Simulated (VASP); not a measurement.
OSZICAR of a VASP run on MgF₂:

**OSZICAR**
```
       N       E                     dE             d eps       ncg     rms          rms(c)
DAV:   1    -0.129478964678E+03   -0.12948E+03   -0.91045E-06   864   0.238E-02    0.608E-04
DAV:   2    -0.129478979951E+03   -0.15272E-04   -0.24655E-06   788   0.117E-02    0.299E-04
DAV:   3    -0.129478981472E+03   -0.15211E-05   -0.14925E-06   608   0.919E-03    0.173E-04
DAV:   4    -0.129478984346E+03   -0.28740E-05   -0.81899E-07   608   0.781E-03    0.179E-04
DAV:   5    -0.129478974620E+03    0.97259E-05   -0.18165E-06   608   0.108E-02    0.176E-04
DAV:   6    -0.129478979855E+03   -0.52353E-05   -0.47252E-07   608   0.508E-03    0.126E-04
DAV:   7    -0.129478982608E+03   -0.27522E-05   -0.43383E-07   544   0.575E-03    0.106E-04
DAV:   8    -0.129478989094E+03   -0.64861E-05   -0.36767E-07   544   0.512E-03    0.727E-05
DAV:   9    -0.129478985762E+03    0.33321E-05   -0.36783E-07   544   0.502E-03    0.118E-04
DAV:  10    -0.129478982217E+03    0.35447E-05   -0.11620E-06   608   0.947E-03    0.160E-04
DAV:  11    -0.129478988412E+03   -0.61955E-05   -0.10838E-06   608   0.901E-03    0.210E-04
DAV:  12    -0.129478970102E+03    0.18311E-04   -0.11880E-06   624   0.901E-03    0.228E-04
DAV:  13    -0.129478976722E+03   -0.66205E-05   -0.10726E-06   608   0.823E-03    0.194E-04
DAV:  14    -0.129478969922E+03    0.68004E-05   -0.33032E-07   544   0.479E-03    0.161E-04
DAV:  15    -0.129478972834E+03   -0.29121E-05   -0.21330E-07   544   0.396E-03    0.163E-04
DAV:  16    -0.129478971090E+03    0.17433E-05   -0.18014E-07   544   0.362E-03    0.158E-04
DAV:  17    -0.129478975462E+03   -0.43711E-05   -0.80239E-07   608   0.700E-03    0.248E-04
DAV:  18    -0.129478973555E+03    0.19061E-05   -0.60140E-07   608   0.607E-03    0.188E-04
DAV:  19    -0.129478975854E+03   -0.22981E-05   -0.58339E-07   608   0.631E-03    0.194E-04
DAV:  20    -0.129478971831E+03    0.40223E-05   -0.61876E-07   608   0.660E-03    0.188E-04
DAV:  21    -0.129478977798E+03   -0.59668E-05   -0.77923E-07   608   0.785E-03    0.196E-04
DAV:  22    -0.129478974513E+03    0.32850E-05   -0.80212E-07   608   0.791E-03    0.182E-04
DAV:  23    -0.129478978745E+03   -0.42320E-05   -0.92761E-07   608   0.811E-03    0.197E-04
DAV:  24    -0.129478975329E+03    0.34156E-05   -0.86866E-07   608   0.759E-03    0.174E-04
DAV:  25    -0.129479015316E+03   -0.39986E-04   -0.38890E-06   840   0.145E-02    0.538E-04
DAV:  26    -0.129478988225E+03    0.27091E-04   -0.36501E-06   824   0.144E-02    0.321E-04
DAV:  27    -0.129478988559E+03   -0.33383E-06   -0.14536E-06   608   0.948E-03
   1 F= -.12947899E+03 E0= -.12947899E+03  d E =-.177209E-21
```

Which electronic solver shows in the log?

It is blocked Davidson (ALGO = Normal, or the opening steps of other solvers). The INCAR had ALGO = Normal.

Can the final energy be trusted as converged?

The calculation finished and met its thresholds. It stopped with EDIFF = 1E-6, NELM = 100 (r2SCAN meta-GGA, plane waves, VASP's PBE PAW potentials (set 64)). This holds for the electronic energy at fixed positions: it is a single-point run, the atoms were not relaxed in it, and forces of up to 0.58 eV/Å remain.

The cell is a thin slab with vacuum, built from MgF2 (rutile): (110) face.
